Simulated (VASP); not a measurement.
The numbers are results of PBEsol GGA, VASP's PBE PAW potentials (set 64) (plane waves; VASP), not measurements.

The input files of a VASP run:

INCAR:
```
ALGO=Normal
EDIFF=1E-6
ENCUT=400
GGA=PS
ISIF=2
ISMEAR=-1
ISPIN=2
LASPH=.True.
LCHARG=.False.
LMAXMIX=4
LORBIT=11
LREAL=.False.
LWAVE=.False.
NELM=100
PREC=Accurate
SIGMA=0.02
SYSTEM=KCrF6
```

### POSCAR
```
KCrF6
4.8338490
  0.7549935879   0.4358957013   0.4898773214
 -0.7549935879   0.4358957013   0.4898773214
  0.0000000000  -0.8717914027   0.4898773214
K Cr F
1 1 6
Cart
  0.0000000000   0.0000000000   0.0000000000
  0.0000000000   0.0000000000   0.7348159820
  0.2406391063   0.1780154455   0.5225276448
 -0.2406391063  -0.1780154455   0.9471043193
 -0.2744854688   0.1193918326   0.5225276448
  0.2744854688  -0.1193918326   0.9471043193
  0.0338463625  -0.2974072781   0.5225276448
 -0.0338463625   0.2974072781   0.9471043193
```

KPOINTS:
```
Automatic mesh
0
Gamma
1 1 1
0 0 0
```

POTCAR, in this order: K_sv Cr_pv F (PBE.64 set). Program: vasp_std. The INCAR's line for the spin-polarised start is left out here.

The run wrote:

### OUTCAR
```
 ion  position               nearest neighbor table
   1  0.000  0.000  0.000-   7 2.79   8 2.79   5 2.79   6 2.79   3 2.79   4 2.79
   2  0.500  0.500  0.500-   7 1.77   8 1.77   3 1.77   4 1.77   5 1.77   6 1.77
   3  0.583  0.264  0.219-   2 1.77   1 2.79
   4  0.417  0.736  0.781-   2 1.77   1 2.79
   5  0.219  0.583  0.264-   2 1.77   1 2.79
   6  0.781  0.417  0.736-   2 1.77   1 2.79
   7  0.264  0.219  0.583-   2 1.77   1 2.79
   8  0.736  0.781  0.417-   2 1.77   1 2.79
  LATTYP: Found a trigonal (rhomboedric) cell.
 ALAT       =     4.8338490961
 COS(alpha) =    -0.1400303202
 Subroutine PRICEL returns:
 Original cell was already a primitive cell.
 Subroutine GETGRP returns: Found  6 space group operations
The static configuration has the point symmetry S_6 .
The dynamic configuration has the point symmetry S_6 .
The overall configuration has the point symmetry S_6 .
 Subroutine INISYM returns: Found  6 space group operations
 Subroutine IBZKPT returns following result:
 Found      1 irreducible k-points:

 Following reciprocal coordinates:
            Coordinates               Weight
  0.000000  0.000000  0.000000      1.000000
...
```

OSZICAR:
```
       N       E                     dE             d eps       ncg     rms          rms(c)
DAV:   1     0.588462181506E+03    0.58846E+03   -0.31343E+04   156   0.137E+03
DAV:   2    -0.133884761604E+02   -0.60185E+03   -0.57307E+03   193   0.414E+02
DAV:   3    -0.540721790948E+02   -0.40684E+02   -0.40456E+02   177   0.122E+02
DAV:   4    -0.551172030854E+02   -0.10450E+01   -0.10428E+01   248   0.168E+01
DAV:   5    -0.551322584228E+02   -0.15055E-01   -0.15055E-01   193   0.185E+00    0.424E+01
DAV:   6    -0.494270430566E+02    0.57052E+01   -0.52048E+01   164   0.742E+01    0.437E+01
DAV:   7    -0.458516951811E+02    0.35753E+01   -0.44419E+01   156   0.805E+01    0.190E+01
DAV:   8    -0.427437553656E+02    0.31079E+01   -0.34155E+00   180   0.180E+01    0.891E+00
DAV:   9    -0.424613548129E+02    0.28240E+00   -0.46580E-01   192   0.479E+00    0.845E+00
DAV:  10    -0.425433511575E+02   -0.81996E-01   -0.68468E-02   171   0.192E+00    0.666E+00
DAV:  11    -0.424914971701E+02    0.51854E-01   -0.14044E-02   178   0.111E+00    0.545E+00
DAV:  12    -0.424569817804E+02    0.34515E-01   -0.26097E-02   163   0.128E+00    0.316E+00
DAV:  13    -0.424610956835E+02   -0.41139E-02   -0.44763E-02   170   0.189E+00    0.766E-01
DAV:  14    -0.424570616594E+02    0.40340E-02   -0.99602E-03   178   0.873E-01    0.721E-01
DAV:  15    -0.424588987209E+02   -0.18371E-02   -0.24931E-03   184   0.380E-01    0.458E-01
DAV:  16    -0.424590797616E+02   -0.18104E-03   -0.26488E-04   163   0.180E-01    0.322E-01
DAV:  17    -0.424594262139E+02   -0.34645E-03   -0.31325E-04   156   0.165E-01    0.940E-02
DAV:  18    -0.424594508848E+02   -0.24671E-04   -0.45691E-05   192   0.402E-02    0.408E-02
DAV:  19    -0.424594578246E+02   -0.69398E-05   -0.38643E-06   178   0.170E-02    0.192E-02
DAV:  20    -0.424594596889E+02   -0.18643E-05   -0.13756E-06   138   0.845E-03    0.851E-03
DAV:  21    -0.424594599385E+02   -0.24958E-06   -0.36523E-07   106   0.504E-03
   1 F= -.42459460E+02 E0= -.42445594E+02  d E =-.277327E-01  mag=     1.0000
```

OUTCAR:
```
------------------------ aborting loop because EDIFF is reached ----------------------------------------
  FORCE on cell =-STRESS in cart. coord.  units (eV):
  Direction    XX          YY          ZZ          XY          YZ          ZX
  --------------------------------------------------------------------------------------
  Total       -6.1870984     -6.1870970     -4.8243130      0.0000004      0.0000000      0.0000000
  in kB      -90.7306317    -90.7306109    -70.7460809      0.0000053      0.0000000      0.0000000
  external PRESSURE =     -84.0691078 kB  Pullay stress =       0.0000000 kB
  volume of cell :      109.26
      direct lattice vectors                 reciprocal lattice vectors
     3.649525000  2.107054000  2.367993000     0.137004131  0.079099381  0.140766182
    -3.649525000  2.107054000  2.367993000    -0.137004131  0.079099381  0.140766182
     0.000000000 -4.214108000  2.367993000     0.000000000 -0.158198762  0.140766182
 POSITION                                       TOTAL-FORCE (eV/Angst)
 -----------------------------------------------------------------------------------
      0.00000      0.00000      0.00000         0.000000     -0.000000      0.000000
      0.00000      0.00000      3.55199         0.000000     -0.000000      0.000000
      1.16321      0.86050      2.52582        -0.184367     -0.043092      0.006862
     -1.16321     -0.86050      4.57816         0.184367      0.043092     -0.006862
     -1.32682      0.57712      2.52582         0.129503     -0.138120      0.006862
      1.32682     -0.57712      4.57816        -0.129503      0.138120     -0.006862
      0.16361     -1.43762      2.52582         0.054864      0.181213      0.006862
     -0.16361      1.43762      4.57816        -0.054864     -0.181213     -0.006862
 -----------------------------------------------------------------------------------
    total drift:                                0.000000     -0.000000     -0.000000
  FREE ENERGIE OF THE ION-ELECTRON SYSTEM (eV)
  ---------------------------------------------------
  free  energy   TOTEN  =       -42.4594599385 eV

  energy  without entropy=      -42.4317272847  energy(sigma->0) =      -42.44559361

 total charge

# of ion       s       p       d       tot
------------------------------------------
    1        1.946   5.579   0.018   7.543
    2        0.421   6.643   3.994  11.058
    3        1.777   4.332   0.000   6.109
    4        1.777   4.332   0.000   6.109
    5        1.777   4.332   0.000   6.109
    6        1.777   4.332   0.000   6.109
    7        1.777   4.332   0.000   6.109
    8        1.777   4.332   0.000   6.109
--------------------------------------------------
tot         13.026  38.215   4.012  55.253

 magnetization (x)

# of ion       s       p       d       tot
------------------------------------------
    1       -0.000   0.000   0.000   0.000
    2        0.003   0.010   0.957   0.970
    3        0.000   0.000   0.000   0.000
    4        0.000   0.000   0.000   0.000
    5        0.000   0.000   0.000   0.000
    6        0.000   0.000   0.000   0.000
    7        0.000   0.000   0.000   0.000
    8        0.000   0.000   0.000   0.000
--------------------------------------------------
tot          0.003   0.011   0.957   0.971
```
(Selected blocks of OUTCAR.)

At this cut-off the stress carries a Pulay error, which pulls relaxed volumes low. The run has a spin-polarised start. Other spin orders were not tried in this run.

The structure comes from a computed database's KCrF6 entry (R-3); how it stands against other phases isn't given here. The cell was not relaxed at this level. The k-mesh is coarse (spacing up to 1.33 per Å, 2π included), so the numbers may not be converged in it. The run is one of a series of settings (KPOINTS 1×1×1 Γ-centred mesh against the base run), some of them coarse on purpose.
